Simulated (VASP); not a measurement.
All values below come from AM05 GGA, VASP's PBE PAW potentials (set 64) (plane waves; VASP).

A VASP calculation is set up with these files.

KPOINTS:
```
Regular mesh
0
G
9 9 9
0 0 0
```

INCAR:
```
ALGO=Normal
EDIFF=1E-6
EDIFFG=-0.01
ENCUT=520
GGA=AM
IBRION=2
ISIF=3
ISMEAR=1
LASPH=T
LCHARG=F
LMAXMIX=4
LREAL=F
LWAVE=F
NELM=100
NSW=60
PREC=Accurate
SIGMA=0.1
SYSTEM=Sr
```

**POSCAR**
```
Sr
1
    0.0000000000     3.0400000000     3.0400000000
    3.0400000000     0.0000000000     3.0400000000
    3.0400000000     3.0400000000     0.0000000000
Sr
1
Direct
  0.0000000000   0.0000000000   0.0000000000
```

POTCAR, in this order: Sr_sv (PBE.64 set). Program: vasp_std.

The resulting files:

OSZICAR:
```
       N       E                     dE             d eps       ncg     rms          rms(c)
DAV:   1     0.370072282797E+02    0.37007E+02   -0.49506E+03   630   0.960E+02
DAV:   2    -0.143660201992E+00   -0.37151E+02   -0.36854E+02   692   0.166E+02
DAV:   3    -0.162183137346E+01   -0.14782E+01   -0.14721E+01   927   0.273E+01
DAV:   4    -0.168190498947E+01   -0.60074E-01   -0.60029E-01   937   0.478E+00
DAV:   5    -0.168272168222E+01   -0.81669E-03   -0.81643E-03  1006   0.435E-01    0.118E+01
DAV:   6    -0.167975273287E+01    0.29689E-02   -0.77891E-03   786   0.122E+00    0.655E+00
DAV:   7    -0.167738880672E+01    0.23639E-02   -0.14244E-02   733   0.157E+00    0.301E-01
DAV:   8    -0.167734993721E+01    0.38870E-04   -0.19330E-03   991   0.268E-01    0.123E-01
DAV:   9    -0.167736926910E+01   -0.19332E-04   -0.21619E-05   956   0.542E-02    0.369E-02
DAV:  10    -0.167738122514E+01   -0.11956E-04   -0.99897E-06   789   0.386E-02    0.292E-02
DAV:  11    -0.167738080650E+01    0.41864E-06   -0.39943E-07   600   0.663E-03
   1 F= -.16773808E+01 E0= -.16773789E+01  d E =-.167738E+01
       N       E                     dE             d eps       ncg     rms          rms(c)
DAV:   1    -0.175006187110E+01   -0.72681E-01   -0.16869E+00   790   0.107E+01    0.199E+00
DAV:   2    -0.169444382855E+01    0.55618E-01   -0.12074E-01   683   0.335E+00    0.753E-01
DAV:   3    -0.167840771812E+01    0.16036E-01   -0.10129E-01   934   0.199E+00    0.726E-01
DAV:   4    -0.168081752796E+01   -0.24098E-02   -0.25036E-03   740   0.457E-01    0.310E-01
DAV:   5    -0.168218906876E+01   -0.13715E-02   -0.52411E-03   903   0.458E-01    0.471E-02
DAV:   6    -0.168222273305E+01   -0.33664E-04   -0.91239E-05   997   0.886E-02    0.184E-02
DAV:   7    -0.168222311733E+01   -0.38428E-06   -0.76085E-06   673   0.301E-02
   2 F= -.16822231E+01 E0= -.16825221E+01  d E =-.484231E-02
       N       E                     dE             d eps       ncg     rms          rms(c)
DAV:   1    -0.172006287308E+01   -0.37840E-01   -0.91009E-01   787   0.785E+00    0.150E+00
DAV:   2    -0.169000872718E+01    0.30054E-01   -0.66267E-02   672   0.248E+00    0.556E-01
DAV:   3    -0.168124920187E+01    0.87595E-02   -0.52957E-02   933   0.143E+00    0.556E-01
DAV:   4    -0.168264225056E+01   -0.13930E-02   -0.12615E-03   740   0.325E-01    0.236E-01
DAV:   5    -0.168334528273E+01   -0.70303E-03   -0.32595E-03   868   0.355E-01    0.302E-02
DAV:   6    -0.168335656315E+01   -0.11280E-04   -0.37682E-05   776   0.597E-02    0.155E-02
DAV:   7    -0.168335810625E+01   -0.15431E-05   -0.41260E-06   787   0.223E-02    0.345E-03
DAV:   8    -0.168335775842E+01    0.34783E-06   -0.15468E-07   341   0.438E-03
   3 F= -.16833578E+01 E0= -.16838228E+01  d E =-.597695E-02
```

OUTCAR:
```
------------------------ aborting loop because EDIFF is reached ----------------------------------------
  FORCE on cell =-STRESS in cart. coord.  units (eV):
  Direction    XX          YY          ZZ          XY          YZ          ZX
  --------------------------------------------------------------------------------------
  Total       -0.0027623     -0.0027623     -0.0027623     -0.0000000     -0.0000000      0.0000000
  in kB       -0.0831456     -0.0831456     -0.0831456     -0.0000000     -0.0000000      0.0000000
  external PRESSURE =      -0.0831456 kB  Pullay stress =       0.0000000 kB
  volume of cell :       53.23
      direct lattice vectors                 reciprocal lattice vectors
    -0.000000000  2.985648391  2.985648391    -0.167467811  0.167467811  0.167467811
     2.985648391  0.000000000  2.985648391     0.167467811 -0.167467811  0.167467811
     2.985648391  2.985648391 -0.000000000     0.167467811  0.167467811 -0.167467811
 POSITION                                       TOTAL-FORCE (eV/Angst)
 -----------------------------------------------------------------------------------
      0.00000      0.00000      0.00000        -0.000000     -0.000000     -0.000000
 -----------------------------------------------------------------------------------
    total drift:                                0.000000      0.000000      0.000000
  FREE ENERGIE OF THE ION-ELECTRON SYSTEM (eV)
  ---------------------------------------------------
  free  energy   TOTEN  =        -1.6833577584 eV

  energy  without entropy=       -1.6847527497  energy(sigma->0) =       -1.68382276

 reached required accuracy - stopping structural energy minimisation
```
(Selected blocks of OUTCAR.)

File CONTCAR:
```
Sr
   1.00000000000000
    -0.0000000000000000    2.9856483907893860    2.9856483907893860
     2.9856483907893860    0.0000000000000000    2.9856483907893860
     2.9856483907893860    2.9856483907893860   -0.0000000000000000
  Sr
     1
Direct
     0.0000000000000000    0.0000000000000000    0.0000000000000000
```

**OUTCAR**
```
 val. band max:        1.5890950670   @ k =  -0.3333   0.4444   0.2222

 cond. band min:       1.6912867242   @ k =  -0.4444   0.2222   0.0000


 Fermi energy:         1.6447688110

 k-point     1 :       0.0000    0.0000    0.0000
  band No.  band energies     occupation
      1     -34.8269      2.00000
      2     -16.7345      2.00000
      3     -16.7345      2.00000
      4     -16.7345      2.00000
      5      -2.0468      2.00000
      6       4.0537      0.00000
      7       4.0537      0.00000
      8       4.0537      0.00000
      9       5.5877      0.00000

 k-point     2 :       0.1111    0.0000    0.0000
  band No.  band energies     occupation
      1     -34.8250      2.00000
      2     -16.7611      2.00000
      3     -16.7380      2.00000
      4     -16.7380      2.00000
      5      -1.8430      2.00000
      6       3.7442      0.00000
      7       4.1453      0.00000
      8       4.1453      0.00000
      9       5.4679      0.00000

 k-point     3 :       0.2222    0.0000    0.0000
  band No.  band energies     occupation
      1     -34.8201      2.00000
      2     -16.8275      2.00000
      3     -16.7470      2.00000
      4     -16.7470      2.00000
      5      -1.2686      2.00000
      6       3.1036     -0.00000
      7       4.2330      0.00000
      8       4.2330      0.00000
      9       5.4489      0.00000

 k-point     4 :       0.3333    0.0000    0.0000
  band No.  band energies     occupation
      1     -34.8146      2.00000
      2     -16.9014      2.00000
      3     -16.7571      2.00000
      4     -16.7571      2.00000
      5      -0.4439      2.00000
      6       2.4416     -0.00000
      7       4.0731      0.00000
      8       4.0731      0.00000
      9       5.9430      0.00000

 k-point     5 :       0.4444    0.0000    0.0000
  band No.  band energies     occupation
      1     -34.8110      2.00000
      2     -16.9488      2.00000
      3     -16.7637      2.00000
...
```

Energy and stress use the plane-wave basis of the starting cell. The band edges are read only at the points of the 9 × 9 × 9 mesh. The gap between them is an artefact of that mesh: fcc strontium is a metal.

The crystal is elemental Sr in the fcc structure. This run relaxes it. Symmetry was kept, so distortions that lower it aren't found.
